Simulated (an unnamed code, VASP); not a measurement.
# ScPdO2 (infinite layer prototype): VASP beside the unnamed code

One calculation is typed for both programs; each brings its own data sets. How far apart do they land? The cell is invented: As first built, before any earlier steps moved the atoms or strained the cell (in the runner's words): infinite layer prototype, lattice guessed from radii. It may not be a known or stable phase. The cell is taken from a series of runs on this material, whose earlier steps may have relaxed, scaled, displaced or heated it; both programs get it as it stands.

Method: plane waves, with VASP 6.6.1 beside it; PBEsol, DFT+U, in the unnamed code.

## (1) The structure

It takes space group P4/mmm (No. 123, tetragonal). Conventional cell: a = 3.920 Å, b = 3.920 Å, c = 2.950 Å, α = 90.00°, β = 90.00°, γ = 90.00°. Nearest to Sc lie 8 O at 2.45 Å. Nearest to Pd lie 4 O at 1.96 Å. Nearest to O lie 2 Pd at 1.96 Å and 4 Sc at 2.45 Å. As first built, before any earlier steps moved the atoms or strained the cell (in the runner's words): infinite layer prototype, lattice guessed from radii. Farther neighbours and most contacts between anions are not listed.

## (2) the unnamed code: relaxation of cell and atoms, PBEsol, DFT+U

The unnamed code runs on its default PAW (the set named soft_2) files.

The relaxed volume is the usual yardstick between codes: in a stiff, nearly cubic crystal its relative difference is about their pressure difference at one cell divided by the bulk modulus.

Contents of input.yaml:

```yaml
crystal:
  lattice:
    - [3.92, 0.0, 0.0]
    - [0.0, 3.92, 0.0]
    - [0.0, 0.0, 2.95]
  atoms:
    - { symbol: Sc, position: [0.5, 0.5, 0.5] }
    - { symbol: Pd, position: [0.0, 0.0, 0.0], spin: 1.0 }
    - { symbol: O, position: [0.5, 0.0, 0.0] }
    - { symbol: O, position: [0.0, 0.5, 0.0] }
magnetization:
  spin_polarized: true
kpoints:
  mp_grid: { grid: [6, 6, 8] }
hamiltonian:
  xc: pbesol
  hubbard:
    sites: [{ species: Pd, l: d, u_eff: 2.4 }]
    projectors: ortho-atomic
scf:
  occupations: { method: fermi_dirac, width: 0.05 }
output: {}
relax:
  cell: {}
  max_steps: 40
```

Launch:

```
> dft run input.yaml --threads 4 --pin off --max-ram 8192MiB --backend cpu --events-out ev --progress --plain --runs-dir out
```

Numbers of over 12 decimals in the logs are rounded to 6 here.

The program printed:

```text
Engine: dft, aarch64-unknown-linux-gnu
Pseudopotentials: kind: paw
Pseudopotential: Sc, paw, valence charge 11, recommended cutoff 420 eV (normal), Sc.paw
Pseudopotential: Pd, paw, valence charge 18, recommended cutoff 420 eV (normal), Pd.paw
Pseudopotential: O, paw, valence charge 6, recommended cutoff 420 eV (normal), O.paw
Functional definition: PBEsol
  exchange = pbesol_x
  correlation = pbesol_c
Crystal: 4 atoms, lattice volume = 45.331 Å³
Basis set: ecut = 420 eV, 897 PW (Γ), exchange–correlation on 54×54×40 points (8 copies of the dense FFT grid, shifted against one another)
Bands: 26, of which v1, the nominal top of the filled ones, is band 21 counted from 1 (20 counted from 0)
Symmetry: 16 space group operations
Space group: P4/mmm (ITA 123), of the structure as read, at distance tolerance 3.6e-5 Å
Magnetic group: BNS 123.339 (UNI 999), of the structure as read, at distance tolerance 3.6e-5 Å
k-points: 50 of 288
Non-local potential: Sc, projectors of the file, l = 0: 3, l = 1: 2, l = 2: 3, l = 3: 1
Non-local potential: Pd, projectors of the file, l = 0: 2, l = 1: 2, l = 2: 2, l = 3: 1
Non-local potential: O, projectors of the file, l = 0: 2, l = 1: 2, l = 2: 1
PAW form: soft (Blöchl's): semilocal exchange-correlation on the pseudo side does not see the compensation charge
PAW frozen core: Sc, regenerated for the run's functional, and the local potential with it (the file was generated under x = pbe(κ = 0.804, μ = 0.219515), c = pbe(β = 0.066725))
PAW frozen core: Pd, regenerated for the run's functional, and the local potential with it (the file was generated under x = pbe(κ = 0.804, μ = 0.219515), c = pbe(β = 0.066725))
PAW frozen core: O, regenerated for the run's functional, and the local potential with it (the file was generated under x = pbe(κ = 0.804, μ = 0.219515), c = pbe(β = 0.066725))
PAW one-centre angular grid: Sc, 590 points (default); XC on 64 Gauss nodes
PAW one-centre angular grid: Pd, 590 points (default); XC on 64 Gauss nodes
PAW one-centre angular grid: O, 110 points (default); XC on 64 Gauss nodes
Initial density: superposition of atomic densities (chi_scale 0.1, normalization cell, long waves kept (reshape's long-wave potential 0.00 eV rms))
Starting moments: Σ|m| = 1 μB on 1 of 4 sites
Initial wavefunctions: pseudopotential atomic-orbital guess
Functional: x = pbesol(κ = 0.804, μ = 0.123457), c = pbesol(β = 0.046)
SCF iter   1: F=—  HF=-10144.664702 eV  |F-HF|=—  |Δ(HF+E_count)|=         —  Δρ=1.65e-1 (↑1.65e-1 ↓1.58e-1)  dr2=9.09e1  dr2_m=8.21e-2  M=0.733 μB ∫|m|=1.060 μB  β_m=0.30  ethr=3.10e-3  ⟨swp⟩=4.3  Hψ=8942  notcnv=0
preconditioner: auto → Kerker (q_TF=auto, 2.683 Å⁻¹)  [metal: Δε(μ)=0.008 eV  Ē_g=7.658 eV  σ=0.050 eV  W_gap=0.04  n_scr=18 (ndim 8)  ℏωp=27.6 eV  f_vac=0.000  D(μ)=4.94/eV (n_scr^D=64)]
spin=Collinear: Kerker preconditioning applied to the charge; magnetization (m = ρ↑ − ρ↓) channel mixes plain (no charge-response kernel on spin).
SCF iter   2: F=—  HF=-10140.119549 eV  |F-HF|=—  |Δ(HF+E_count)|=    4.55e0  Δρ=6.73e-2 (↑3.47e-2 ↓6.73e-2)  dr2=2.26e0  dr2_m=4.56e-1  M=0.075 μB ∫|m|=0.178 μB  β_m=0.30  ethr=3.10e-3  ⟨swp⟩=3.1  Hψ=6398  notcnv=0
SCF iter   3: F=—  HF=-10139.989157 eV  |F-HF|=—  |Δ(HF+E_count)|=   1.30e-1  Δρ=4.10e-2 (↑2.47e-2 ↓4.10e-2)  dr2=5.98e-1  dr2_m=1.95e-1  M=0.158 μB ∫|m|=0.224 μB  β_m=0.30  ethr=3.10e-3  ⟨swp⟩=2.0  Hψ=3850  notcnv=0  defer=58
SCF iter   4: F=—  HF=-10140.028468 eV  |F-HF|=—  |Δ(HF+E_count)|=   3.93e-2  Δρ=2.96e-2 (↑2.96e-2 ↓1.33e-2)  dr2=7.05e-1  dr2_m=1.02e-1  M=0.142 μB ∫|m|=0.209 μB  β_m=0.30  ethr=1.46e-3  ⟨swp⟩=2.5  Hψ=5467  notcnv=0  defer=53
SCF iter   5: F=—  HF=-10139.976980 eV  |F-HF|=—  |Δ(HF+E_count)|=   5.15e-2  Δρ=1.26e-2 (↑1.26e-2 ↓1.12e-2)  dr2=7.79e-3  dr2_m=5.55e-2  M=0.151 μB ∫|m|=0.202 μB  β_m=0.30  ethr=1.46e-3  ⟨swp⟩=2.3  Hψ=3984  notcnv=0  defer=19
Mixer restart at iter 5: flushing history
spin-set hold released at iteration 5 (site moments contracting): the magnetisation degrees of freedom join the quasi-Newton model from the next iteration; the mixer history was flushed
SCF iter   6: F=—  HF=-10139.993331 eV  |F-HF|=—  |Δ(HF+E_count)|=   1.64e-2  Δρ=9.13e-3 (↑9.13e-3 ↓8.36e-3)  dr2=5.18e-3  dr2_m=3.01e-2  M=0.149 μB ∫|m|=0.192 μB  β_m=0.65  ethr=1.90e-5  ⟨swp⟩=2.0  Hψ=3387  notcnv=0  defer=19
SCF iter   7: F=—  HF=-10140.011655 eV  |F-HF|=—  |Δ(HF+E_count)|=   1.83e-2  Δρ=6.80e-4 (↑6.80e-4 ↓5.95e-4)  dr2=7.32e-4  dr2_m=4.85e-5  M=0.140 μB ∫|m|=0.161 μB  β_m=0.82  ethr=1.26e-5  ⟨swp⟩=2.2  Hψ=4680  notcnv=0  defer=19
SCF iter   8: F=—  HF=-10140.011613 eV  |F-HF|=—  |Δ(HF+E_count)|=   4.22e-5  Δρ=5.63e-4 (↑3.47e-4 ↓5.63e-4)  dr2=2.21e-4  dr2_m=2.53e-5  M=0.137 μB ∫|m|=0.154 μB  β_m=0.86  ethr=1.78e-6  ⟨swp⟩=2.2  Hψ=4133  notcnv=0  defer=19
[...]
atom   3  O      0.00000000    -0.00000000     0.00000000
  atom   4  O     -0.00000000    -0.00000000     0.00000000
  max |Σ_I F_I| component: 1.70e-28 eV/Å
--- Stress (GPa, compression-positive) ---
        0.003545       0.000000       0.000000
        0.000000       0.003545       0.000000
        0.000000       0.000000      -0.001023
  P = ⅓ Tr σ = 0.0020 GPa (0.020 kbar)
[...]
- { symbol: Pd, position: [0, 0, 0.0] }
    - { symbol: O, position: [0.500000, 0, 0.0] }
    - { symbol: O, position: [0, 0.500000, 0.0] }
--- Search for a lower minimum behind the relaxation: the rows below count on from the relaxation's ---
SCF iter   1: F=—  HF=-10144.985512 eV  |F-HF|=—  |Δ(HF+E_count)|=         —  Δρ=1.64e-1 (↑1.64e-1 ↓1.59e-1)  dr2=9.44e1  dr2_m=7.06e-2  M=0.779 μB ∫|m|=1.099 μB  β_m=0.30  ethr=3.10e-3  ⟨swp⟩=4.3  Hψ=8938  notcnv=0
preconditioner: auto → Kerker (q_TF=auto, 2.680 Å⁻¹)  [metal: Δε(μ)=0.005 eV  Ē_g=7.453 eV  σ=0.050 eV  W_gap=0.02  n_scr=10 (ndim 8)  ℏωp=27.5 eV  f_vac=0.000  D(μ)=4.24/eV (n_scr^D=46)]
spin=Collinear: Kerker preconditioning applied to the charge; magnetization (m = ρ↑ − ρ↓) channel mixes plain (no charge-response kernel on spin).
[...]
spin-set hold released at iteration 6 (site moments contracting): the magnetisation degrees of freedom join the quasi-Newton model from the next iteration; the mixer history was flushed
[...]
SCF iter  12: F=—  HF=-10140.110390 eV  |F-HF|=—  |Δ(HF+E_count)|=   2.45e-6  Δρ=1.05e-4 (↑1.05e-4 ↓1.03e-4)  dr2=1.41e-6  dr2_m=4.08e-6  M=0.110 μB ∫|m|=0.123 μB  β_m=0.95  ethr=1.22e-7  ⟨swp⟩=2.1  Hψ=3713  notcnv=0  defer=29
SCF iter  13: F=—  HF=-10140.110397 eV  |F-HF|=—  |Δ(HF+E_count)|=   7.89e-6  Δρ=5.15e-5 (↑5.03e-5 ↓5.15e-5)  dr2=4.00e-7  dr2_m=1.00e-6  M=0.108 μB ∫|m|=0.119 μB  β_m=0.98  ethr=3.43e-9  ⟨swp⟩=2.0  Hψ=4673  notcnv=0  defer=29
SCF iter  14: F=—  HF=-10140.110400 eV  |F-HF|=—  |Δ(HF+E_count)|=   2.61e-6  Δρ=2.60e-5 (↑8.51e-6 ↓2.60e-5)  dr2=6.28e-7  dr2_m=5.62e-8  M=0.106 μB ∫|m|=0.115 μB  β_m=0.99  ethr=9.76e-10  ⟨swp⟩=2.1  Hψ=4664  notcnv=0  defer=29
iter 15 did not close the SCF: its close was put off for a magnetic moment that had not settled (scf_convergence_deferred on its scf_iter line)
SCF iter  15: F=-10140.110400 eV  HF=-10140.110400 eV  |F-HF|=1.35e-8  |Δ(HF+E_count)|=   2.06e-8  Δρ=4.91e-6 (↑3.22e-6 ↓4.91e-6)  dr2=2.54e-8  dr2_m=2.77e-9  M=0.106 μB ∫|m|=0.115 μB  β_m=0.99  ethr=2.44e-10  ⟨swp⟩=1.0  Hψ=7358  notcnv=0
iter 16 did not close the SCF: its close was put off for a magnetic moment that had not settled (scf_convergence_deferred on its scf_iter line)
SCF iter  16: F=-10140.110400 eV  HF=-10140.110400 eV  |F-HF|=3.57e-9  |Δ(HF+E_count)|=  5.28e-10  Δρ=1.71e-6 (↑1.71e-6 ↓1.15e-6)  dr2=4.72e-9  dr2_m=1.02e-10  M=0.106 μB ∫|m|=0.115 μB  β_m=1.00  ethr=6.20e-11  ⟨swp⟩=1.0  Hψ=7113  notcnv=0
iter 17 did not close the SCF: its close was put off for a magnetic moment that had not settled (scf_convergence_deferred on its scf_iter line)
SCF iter  17: F=-10140.110400 eV  HF=-10140.110400 eV  |F-HF|=4.73e-11  |Δ(HF+E_count)|=  7.28e-11  Δρ=3.89e-7 (↑3.70e-7 ↓3.89e-7)  dr2=6.37e-11  dr2_m=4.20e-11  M=0.106 μB ∫|m|=0.114 μB  β_m=1.00  ethr=1.15e-11  ⟨swp⟩=1.0  Hψ=6101  notcnv=0
SCF iter  18: F=-10140.110400 eV  HF=-10140.110400 eV  |F-HF|=1.27e-11  |Δ(HF+E_count)|=  1.04e-10  Δρ=2.51e-7 (↑2.51e-7 ↓2.06e-7)  dr2=1.01e-11  dr2_m=2.01e-11  M=0.106 μB ∫|m|=0.114 μB  ethr=1.00e-12  ⟨swp⟩=1.0  Hψ=5598  notcnv=0
SCF 1 converged in 18 iterations: F = -10140.110400 eV  dr2 = 1.01e-11
a single-point calculation of the run's input, under the relaxation's own `scf.mixing.negative_modes` where the relaxation goes by `scf.lower_state_search: light` itself or types `scf.max_iter`, was made at the relaxed geometry, from the atoms, in 18 SCF iterations in all. It converged +0.0 meV from the relaxation's final energy, with moments (0.0000, 0.0700, 0.0100, 0.0100 Bohr magnetons, atom by atom), which does not count as lower, and the relaxation's result stands. No further magnetic order was relaxed to its end, and one can end lower (see `relax.adjacent_minimum`).
SCF converged after 4 iterations
Magnetization: 0.1060 μB (20.5530 up, 20.4470 down)
Absolute magnetization: 0.1126 μB (∫|ρ↑−ρ↓|, with the PAW one-centre terms)
Spin contamination: 0.0116 ħ² per cell (⟨S²⟩ above its minimum at these occupations)
Per-site moments (μB) at R_I (Å): [(-0.00148531, 1.013514), (0.072513, 0.824369), (0.010884, 0.824369), (0.010884, 0.824369)]
Free energy (F): -10140.110400 eV
Harris-Foulkes:  -10140.110400 eV  (|F-HF|=3.64e-12)
Internal energy: -10140.097764 eV  (E = F + TS)
E sigma→0 (E₀):  -10140.104082 eV
Entropy (-TS):   -0.012636 eV (-3.159 meV/atom)
Fermi energy:    15.104545 eV
--- Per-component energies (eV) ---
  E_band       = -304.886175
  E_kinetic    = 1125.519451
  E_local      = -3373.801687  (includes V_loc(G=0)·N_el)
  E_nonlocal   = 400.011823
  E_hartree    = 1298.380418
  E_xc         = -417.821180
  E_vxc        = -528.273258  (∫ρ·V_xc dr)
  E_hubbard    = 0.868354  (on-site DFT+U / exact-exchange correction)
  E_vhub       = -9.005104  (the Hubbard potential's part of the band-sum identity)
  E_paw        = -4921.153274  (= ΣΔE_a)
  E_vpaw       = -516.103176  (= ΣTr[D̂ρ^β])
  E_aug_tail   = 0.005012  (compensation charges beyond the density's cutoff)
  E_ewald      = -4252.608805
  E_core_change = 0.502125  (= ΣΔE_core)
  E_smearing   = -0.012636  (= −TS)
  E_closure    = 0.000000  (closes the sum)
  Σ components = -10140.110400   (vs F -10140.110400, Δ=0.00e0)
--- Forces (eV/Å), atoms counted from 1 ---
  atom   1  Sc     0.00000000    -0.00000000     0.00000000
  atom   2  Pd     0.00000000     0.00000000     0.00000000
  atom   3  O      0.00000000    -0.00000000     0.00000000
  atom   4  O     -0.00000000    -0.00000000     0.00000000
  max |Σ_I F_I| component: 1.70e-28 eV/Å
--- Stress (GPa, compression-positive) ---
        0.003545       0.000000       0.000000
        0.000000       0.003545       0.000000
        0.000000       0.000000      -0.001023
  P = ⅓ Tr σ = 0.0020 GPa (0.020 kbar)
--- Relaxed structure (6 steps of the walk, 6 accepted, 2 SCFs on fresh bases) ---
  F+E_penalty+E_count = -10140.11040010 eV   max|allowed force component| = 6.784e-29 eV/Å   (the final SCF, on the basis selected at the relaxed cell)
  cell:  # Å, volume = 45.6686 Å³
    - [3.996942, 0, 0.0]
    - [0, 3.996942, 0.0]
    - [0.0, 0.0, 2.858655]
  atoms:
    - { symbol: Sc, position: [0.500000, 0.500000, 0.500000] }
    - { symbol: Pd, position: [0, 0, 0.0] }
    - { symbol: O, position: [0.500000, 0, 0.0] }
    - { symbol: O, position: [0, 0.500000, 0.0] }
```

The job ended after 25 s (4 threads of Arm Neoverse V1, shared host; peak memory 0.47 GiB).

Reading the cycles: dr2 is the Hartree energy of the density residual (eV), the measure of convergence; HF is the Harris–Foulkes estimate of the energy, which meets the free energy F at convergence.

[end of part 1 of 2]

[Lines on the potential files, build, host, timing and source positions are cut from VASP's logs without a mark.]

[Logs are printed without paths, hosts, clocks, repeated set-up lines and the standing remarks that a program may print on its own settings, such as how far it seeks lower states.]

[Hosts, paths, dates, database ids (printed as entryN), source tags and the programs' standing remarks are cut or masked in the printed files.]

[VASP runs that did not converge can be left out without a line of their own.]
